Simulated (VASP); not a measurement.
# Interfaces in Hf/AlN/TaC, part 2 of 3

Wanted: work functions of both faces and the states inside the barrier.

VASP 6.6.1; PBE; plane waves and PAW (Hf, N, Al, Ta, C).

So far: The starting structure; Surface relaxation.

## 2. Surface relaxation (continued)

The steps of the relaxation (22 of 44):

```
step  energy less that of the first step (eV)  largest force (eV/Å)
   1                                   0.0000                3.1639
   3                                  -1.2497                1.6738
   5                                  -1.5076                0.7462
   7                                  -1.5736                0.5875
   9                                  -1.5958                0.3711
  11                                  -1.6155                0.4060
  13                                  -1.6349                0.2346
  15                                  -1.6427                0.2298
  17                                  -1.6485                0.1663
  19                                  -1.6527                0.1622
  21                                  -1.6554                0.1129
  24                                  -1.6562                0.0445
  26                                  -1.6563                0.0413
  28                                  -1.6565                0.0332
  30                                  -1.6567                0.0470
  32                                  -1.6577                0.1108
  34                                  -1.6580                0.1146
  36                                  -1.6586                0.1131
  38                                  -1.6593                0.0637
  40                                  -1.6595                0.0465
  42                                  -1.6594                0.0976
  44                                  -1.6597                0.0285
```

The atoms that moved most (Å):

```
atom     dx     dy      dz  length
 Hf1  0.000  0.000   0.243   0.243
Ta12  0.000  0.000   0.230   0.230
 Hf4  0.000  0.000   0.228   0.228
Ta11  0.000  0.000   0.217   0.217
 Al8  0.000  0.000  -0.214   0.214
  N5  0.000  0.000  -0.192   0.192
  N6  0.000  0.000  -0.183   0.183
 Al9  0.000  0.000  -0.176   0.176
```

Final coordinates:

```xyz
14
Lattice="3.2000 0.0000 0.0000 -1.6000 2.7713 0.0000 0.0000 0.0000 37.8515" Properties=species:S:1:pos:R:3
Hf    0.0000    1.8475    8.2427
Hf    0.0000    0.0000   10.6127
Hf    0.0000    1.8475   13.1673
Hf    0.0000    0.0000   15.8027
N     0.0000    0.0000   17.8929
N     0.0000    1.8475   20.3911
N     1.6000    0.9238   22.9172
Al    0.0000    1.8475   18.4938
Al    1.6000    0.9238   21.0210
Al    0.0000    0.0000   23.6027
Ta    0.0000    1.8475   26.2159
Ta    0.0000    0.0000   28.7971
C     1.6000    0.9238   27.2693
C     0.0000    1.8475   29.7401
```

This step gave:

```yaml
electronic_steps: 298
electrons: 58
free_energy_toten: -123.2767 eV
energy_at_zero_smearing: -123.1389 eV
fermi_energy: 1.694 eV
metallic: yes
dipole_moment: 0, 0, 0.1213 e·Å
```

The run ended after 44 ionic steps, 1.660 eV below its first step, once the forces on the free atoms met EDIFFG = -0.03.

VASP counts the dipole in electrons times Å, so a positive number points the physical dipole along −c.

## 3. Potential and states of the slab

A static run writes the electrostatic potential without exchange and correlation (LVHAR), which is flat in the vacuum and gives the level to count from. The dipole correction cancels the field that unlike faces would set up across the vacuum.

INCAR

```
SYSTEM = Hf4Ta2Al3C2N3
PREC = Normal
ENCUT = 400
EDIFF = 1E-06
NELM = 120
ISMEAR = -1
SIGMA = 0.1
LREAL = Auto
ALGO = Fast
GGA = PE
NBANDS = 61
LASPH = .TRUE.
LORBIT = 11
LWAVE = .FALSE.
LCHARG = .TRUE.
IDIPOL = 3
LDIPOL = .TRUE.
DIPOL = 0.5 0.5 0.536
LVHAR = .TRUE.
LVACPOTAV = .TRUE.
LELF = .TRUE.
NEDOS = 1500
```

POSCAR

```
Hf4Ta2Al3C2N3
1.0
    3.2000000000      0.0000000000      0.0000000000
   -1.6000000000      2.7712812921      0.0000000000
    0.0000000000      0.0000000000     37.8515152041
Hf N Al Ta C
4 3 3 2 2
Direct
    0.3333333300      0.6666666700      0.2177628683
    0.0000000000      0.0000000000      0.2803783444
    0.3333333300      0.6666666700      0.3478677427
    0.0000000000      0.0000000000      0.4174918362
    0.0000000000      0.0000000000      0.4727129545
    0.3333333300      0.6666666700      0.5387138679
    0.6666666700      0.3333333300      0.6054492769
    0.3333333300      0.6666666700      0.4885870337
    0.6666666700      0.3333333300      0.5553548224
    0.0000000000      0.0000000000      0.6235589744
    0.3333333300      0.6666666700      0.6925995696
    0.0000000000      0.0000000000      0.7607923271
    0.6666666700      0.3333333300      0.7204292108
    0.3333333300      0.6666666700      0.7857048812
```

KPOINTS

```
Automatic mesh
0
Gamma
9 9 1
0 0 0
```

PAW data sets: Hf, N, Al, Ta and C (PBE family, release 64).

Run with:

```sh
> mpirun -np 4 vasp_std
```

The log of the run:

```text
[banner, memory and clock lines left out]
running    4 mpi-ranks, on    1 nodes
 distrk:  each k-point on    4 cores,    1 groups
 distr:  one band on    1 cores,    4 groups

 POSCAR found type information on POSCAR HfN AlTaC
 POSCAR found :  5 types and      14 ions
 LDA part: xc-table for (Slater+PW92), standard interpolation
|                                                                             |
|           W    W    AA    RRRRR   N    N  II  N    N   GGGG   !!!           |
|           W    W   A  A   R    R  NN   N  II  NN   N  G    G  !!!           |
|           W    W  A    A  R    R  N N  N  II  N N  N  G       !!!           |
|           W WW W  AAAAAA  RRRRR   N  N N  II  N  N N  G  GGG   !            |
|           WW  WW  A    A  R   R   N   NN  II  N   NN  G    G                |
|           W    W  A    A  R    R  N    N  II  N    N   GGGG   !!!           |
|                                                                             |
|     The number of bands has been changed from the values supplied in        |
|     The orbitals not found in the WAVECAR file will be initialized with     |
|     random numbers, which is usually adequate. For correlated               |
|     calculations, however, you should redo the groundstate calculation.     |
|     I found NBANDS = 61. Now, NBANDS = 64.                                  |
|                                                                             |

 POSCAR, INCAR and KPOINTS ok, starting setup
 FFT: planning ... GRIDC
 FFT: planning ... GRID_SOFT
 FFT: planning ... GRID
 WAVECAR not read
 entering main loop
       N       E                     dE             d eps       ncg     rms          rms(c)
DAV:   1     0.171158070485E+03    0.17116E+03   -0.18842E+04  1544   0.598E+02
DAV:   2    -0.110177730124E+03   -0.28134E+03   -0.25916E+03  2040   0.147E+02
DAV:   3    -0.140084129774E+03   -0.29906E+02   -0.29106E+02  2000   0.464E+01
DAV:   4    -0.141040718981E+03   -0.95659E+00   -0.95227E+00  2104   0.909E+00
DAV:   5    -0.141071239855E+03   -0.30521E-01   -0.30501E-01  2072   0.150E+00    0.400E+01
RMM:   6    -0.667741771520E+03   -0.52667E+03   -0.96122E+01  2498   0.184E+01    0.596E+01
RMM:   7    -0.684405378316E+03   -0.16664E+02   -0.74028E+01  2472   0.153E+01    0.509E+01
RMM:   8    -0.435724916959E+03    0.24868E+03   -0.87446E+01  2522   0.156E+01    0.386E+01
RMM:   9    -0.295595554818E+03    0.14013E+03   -0.32844E+01  2040   0.100E+01    0.326E+01
RMM:  10    -0.171176926290E+03    0.12442E+03   -0.94075E+00  1965   0.586E+00    0.249E+01
RMM:  11    -0.136846808658E+03    0.34330E+02   -0.23078E+00  1973   0.278E+00    0.187E+01
RMM:  12    -0.132201784368E+03    0.46450E+01   -0.24204E+00  1933   0.302E+00    0.151E+01
RMM:  13    -0.128631842052E+03    0.35699E+01   -0.88152E-01  1866   0.200E+00    0.114E+01
RMM:  14    -0.128815470274E+03   -0.18363E+00   -0.65350E-01  1828   0.174E+00    0.936E+00
RMM:  15    -0.126861492094E+03    0.19540E+01   -0.29692E-01  1891   0.117E+00    0.766E+00
RMM:  16    -0.126985269260E+03   -0.12378E+00   -0.70419E-01  2036   0.153E+00    0.661E+00
RMM:  17    -0.125267777763E+03    0.17175E+01   -0.76039E-01  2182   0.158E+00    0.484E+00
RMM:  18    -0.124829395400E+03    0.43838E+00   -0.10832E-01  1977   0.685E-01    0.378E+00
RMM:  19    -0.124188358247E+03    0.64104E+00   -0.19752E-01  2066   0.945E-01    0.347E+00
RMM:  20    -0.123542723757E+03    0.64563E+00   -0.28574E-01  2187   0.108E+00    0.162E+00
RMM:  21    -0.123571609916E+03   -0.28886E-01   -0.35833E-02  2004   0.448E-01    0.206E+00
RMM:  22    -0.123380538460E+03    0.19107E+00   -0.91876E-02  2161   0.550E-01    0.128E+00
RMM:  23    -0.123301430515E+03    0.79108E-01   -0.13223E-02  1949   0.264E-01    0.649E-01
RMM:  24    -0.123289273190E+03    0.12157E-01   -0.10218E-02  1933   0.209E-01    0.464E-01
RMM:  25    -0.123281543497E+03    0.77297E-02   -0.71459E-03  1953   0.170E-01    0.327E-01
RMM:  26    -0.123282600567E+03   -0.10571E-02   -0.32640E-03  2015   0.119E-01    0.336E-01
RMM:  27    -0.123276663105E+03    0.59375E-02   -0.23867E-03  1953   0.988E-02    0.989E-02
RMM:  28    -0.123276887541E+03   -0.22444E-03   -0.43805E-04  2022   0.487E-02    0.131E-01
RMM:  29    -0.123277666164E+03   -0.77862E-03   -0.55189E-04  1940   0.496E-02    0.171E-01
RMM:  30    -0.123276642951E+03    0.10232E-02   -0.26236E-04  1982   0.326E-02    0.858E-02
RMM:  31    -0.123276564304E+03    0.78647E-04   -0.24615E-04  2026   0.280E-02    0.600E-02
RMM:  32    -0.123276525079E+03    0.39225E-04   -0.54839E-05  2000   0.148E-02    0.481E-02
RMM:  33    -0.123276579251E+03   -0.54172E-04   -0.37670E-05  1972   0.108E-02    0.405E-02
RMM:  34    -0.123276578106E+03    0.11457E-05   -0.40486E-05  2036   0.111E-02    0.260E-02
RMM:  35    -0.123276652354E+03   -0.74249E-04   -0.18026E-05  1964   0.783E-03    0.187E-02
RMM:  36    -0.123276702216E+03   -0.49861E-04   -0.13774E-05  1975   0.661E-03    0.788E-03
RMM:  37    -0.123276728786E+03   -0.26570E-04   -0.56225E-06  1899   0.449E-03    0.521E-03
RMM:  38    -0.123276739092E+03   -0.10306E-04   -0.22445E-06  1689   0.317E-03    0.471E-03
RMM:  39    -0.123276741915E+03   -0.28229E-05   -0.92872E-07  1387   0.190E-03    0.197E-03
RMM:  40    -0.123276744923E+03   -0.30083E-05   -0.46316E-07  1244   0.130E-03    0.237E-03
RMM:  41    -0.123276746881E+03   -0.19585E-05   -0.19908E-07  1218   0.986E-04    0.212E-03
RMM:  42    -0.123276748081E+03   -0.11991E-05   -0.13829E-07  1049   0.644E-04    0.141E-03
RMM:  43    -0.123276748577E+03   -0.49609E-06   -0.33786E-08   860   0.477E-04
|                                                                             |
|           W    W    AA    RRRRR   N    N  II  N    N   GGGG   !!!           |
|           W    W   A  A   R    R  NN   N  II  NN   N  G    G  !!!           |
|           W    W  A    A  R    R  N N  N  II  N N  N  G       !!!           |
|           W WW W  AAAAAA  RRRRR   N  N N  II  N  N N  G  GGG   !            |
|           WW  WW  A    A  R   R   N   NN  II  N   NN  G    G                |
|           W    W  A    A  R    R  N    N  II  N    N   GGGG   !!!           |
|                                                                             |
|     Did not find any points to average over, which means that no vacuum     |
|     field-free region was found. Please increase the size of  your cell     |
|     in the dimension of the dipole correction to obtain accurate            |
|     workfunction values.                                                    |
|                                                                             |

   1 F= -.12327675E+03 E0= -.12313896E+03  d E =-.275578E+00
```

Elapsed: 36 s, on 4 MPI ranks of Intel Xeon 6975P-C (Granite Rapids), shared host; peak memory 0.68 GiB.

OUTCAR, selected parts (step 3):

```text
The static configuration has the point symmetry C_3v.

 Found     12 irreducible k-points:

   k-points           NKPTS =     12   k-points in BZ     NKDIM =     12   number of bands    NBANDS=     64

   NELECT =      58.0000    total number of electrons

 dipolmoment           0.000000      0.000000      0.121009 electrons x Angstroem

 E-fermi :   1.6945

 k-point     1 :       0.0000    0.0000    0.0000
  band No.  band energies     occupation
    ...
     23      -0.2189      2.00000
     24      -0.2187      2.00000
     25       0.2618      2.00000
     26       1.4793      1.79164
     27       1.7764      0.61173
     28       2.3108      0.00420
     29       2.5108      0.00057
     30       2.5108      0.00057
     31       2.7547      0.00005
     32       2.7547      0.00005
    ...

 k-point     2 :       0.1111    0.0000    0.0000
  band No.  band energies     occupation
    ...
     22      -0.5048      2.00000
     23      -0.2929      2.00000
     24      -0.0961      2.00000
     25       0.4994      1.99999
     26       1.3093      1.95840
     27       1.8053      0.49625
     28       1.8854      0.25812
     29       2.2155      0.01086
     30       2.3717      0.00229
     31       2.4072      0.00160
    ...

  Total       -8.1650885     -8.1650885     -2.0685321      0.0000000      0.0000000      0.0000000
  in kB      -38.9724420    -38.9724420     -9.8732239      0.0000000      0.0000000      0.0000000
  external PRESSURE =     -29.2727026 kB  Pullay stress =       0.0000000 kB

 POSITION                                       TOTAL-FORCE (eV/Angst)
 -----------------------------------------------------------------------------------
     -0.00000      1.84752      8.24265         0.000000     -0.000000      0.012155
      0.00000      0.00000     10.61275         0.000000     -0.000000      0.001365
     -0.00000      1.84752     13.16732         0.000000     -0.000000      0.017674
      0.00000      0.00000     15.80270        -0.000000     -0.000000      0.013497
      0.00000      0.00000     17.89290         0.000000     -0.000000      0.004646
     -0.00000      1.84752     20.39114         0.000000     -0.000000      0.004246
      1.60000      0.92376     22.91717         0.000000      0.000000      0.020496
     -0.00000      1.84752     18.49376        -0.000000     -0.000000     -0.017825
      1.60000      0.92376     21.02102        -0.000000     -0.000000     -0.009272
      0.00000      0.00000     23.60265         0.000000     -0.000000     -0.031376
     -0.00000      1.84752     26.21594         0.000000     -0.000000     -0.004252
      0.00000      0.00000     28.79714         0.000000     -0.000000      0.001595
      1.60000      0.92376     27.26934        -0.000000      0.000000     -0.008800
     -0.00000      1.84752     29.74012         0.000000     -0.000000     -0.004149
 -----------------------------------------------------------------------------------
    total drift:                                0.000162      0.000186      0.055322

  FREE ENERGIE OF THE ION-ELECTRON SYSTEM (eV)
  ---------------------------------------------------
  free  energy   TOTEN  =      -123.2767485766 eV

  energy  without entropy=     -123.0011710300  energy(sigma->0) =     -123.13895980

 vacuum level on the upper side and lower side of the slab         8.472         5.992

 total charge
# of ion       s       p       d       tot
------------------------------------------
    1        0.648   0.368   1.940   2.956
    2        0.623   0.492   2.035   3.150
    3        0.610   0.474   1.929   3.012
    4        0.606   0.509   2.065   3.180
    5        1.250   2.512   0.000   3.762
    6        1.235   2.530   0.000   3.765
    7        1.245   2.502   0.000   3.747
    8        0.357   0.411   0.000   0.767
    9        0.363   0.408   0.000   0.771
   10        0.361   0.373   0.000   0.734
   11        0.619   0.805   3.383   4.808
   12        0.657   0.941   3.545   5.143
   13        0.881   1.542   0.000   2.423
   14        0.931   1.448   0.000   2.379
--------------------------------------------------
tot         10.384  15.315  14.898  40.597

[... 6 parts as in an earlier step ...]

[... 6 further parts left out ...]
```

This step gave:

```yaml
electronic_steps: 43
energy_at_zero_smearing: -123.1390 eV
dos_at_the_fermi_level: 8.607 states/eV/cell
dipole_moment: 0, 0, 0.1210 e·Å
vacuum_levels: 8.475, 6.005 eV
work_functions_of_the_upper_and_lower_face: 6.780, 4.311 eV
```

The density of states has structure finer than the step of the table below, so its rows give means over 1 eV, whole bins alone (the curve runs from -12.0 to 7.92 eV). Peaks (eV: height): total -1.0: 10.4, 1.2: 10.1, 3.0: 10.5, 5.7: 11.3; Hf s -4.6: 0.674, -3.5: 0.883, -2.6: 0.687, 6.7: 0.417; Hf p -2.5: 0.402, -1.0: 0.682, 0.7: 0.891, 5.6: 0.309; Hf d 1.3: 5.46, 2.1: 3.51, 3.9: 3.64, 5.7: 5.32; N s 3.5: 0.155, 4.3: 0.191, 5.5: 0.129, 6.4: 0.126.

Means over bins of 0.078 eV. Density of states against energy, zero at the Fermi level; means over each step; 7 of 13 lines; values in states/eV/cell:

| energy (eV) | total | Hf s | Hf p | Hf d | N s | N p | Al s |
| --- | --- | --- | --- | --- | --- | --- | --- |
| -11 | 1.08 | 0 | 0 | 0 | 2.0e-5 | 0 | 3.9e-5 |
| -10 | 0.606 | 0 | 0 | 0 | 9.2e-5 | 6.3e-5 | 6.9e-5 |
| -9 | 1.38 | 0 | 0 | 0 | 1.8e-6 | 3.6e-6 | 2.6e-5 |
| -8 | 0.269 | 7.0e-4 | 0.00200 | 0.00799 | 0.00193 | 0.0712 | 0.0299 |
| -7 | 2.74 | 0.0874 | 0.0175 | 0.0568 | 0.0385 | 0.730 | 0.305 |
| -6 | 4.65 | 0.276 | 0.0471 | 0.0543 | 0.0780 | 0.880 | 0.283 |
| -5 | 5.19 | 0.387 | 0.101 | 0.141 | 0.0460 | 0.996 | 0.125 |
| -4 | 8.75 | 0.554 | 0.170 | 0.415 | 0.0302 | 1.98 | 0.0811 |
| -3 | 8.67 | 0.661 | 0.279 | 1.20 | 0.0128 | 2.08 | 0.0322 |
| -2 | 5.98 | 0.307 | 0.307 | 1.78 | 0.00564 | 0.542 | 0.0108 |
| -1 | 8.37 | 0.127 | 0.596 | 2.92 | 0.00988 | 0.197 | 0.0129 |
| 0 | 7.37 | 0.0929 | 0.653 | 2.92 | 0.0124 | 0.130 | 0.0104 |
| 1 | 8.99 | 0.0753 | 0.799 | 4.51 | 0.0103 | 0.131 | 0.0121 |
| 2 | 5.55 | 0.0327 | 0.210 | 3.12 | 0.0123 | 0.0460 | 0.0139 |
| 3 | 7.59 | 0.0296 | 0.167 | 2.39 | 0.0837 | 0.168 | 0.0465 |
| 4 | 8.71 | 0.0415 | 0.178 | 2.84 | 0.154 | 0.335 | 0.108 |
| 5 | 8.27 | 0.0631 | 0.136 | 3.39 | 0.108 | 0.223 | 0.193 |
| 6 | 9.80 | 0.198 | 0.250 | 4.36 | 0.109 | 0.266 | 0.276 |
| 7 | 7.35 | 0.316 | 0.242 | 1.65 | 0.0862 | 0.308 | 0.286 |

(Continued in part 3 of 3.)

[Lines on the potential files, build, host, timing and source positions are cut from VASP's logs without a mark.]

[Logs are printed without paths, hosts, clocks, repeated set-up lines and the standing remarks that a program may print on its own settings, such as how far it seeks lower states.]

[Hosts, paths, dates, database ids (printed as entryN), source tags and the programs' standing remarks are cut or masked in the printed files.]

[Runs that stopped without an error message from VASP are left out.]

[In band tables of VASP the shares of atoms and orbitals are scaled to a sum of 1 inside the atoms' spheres.]
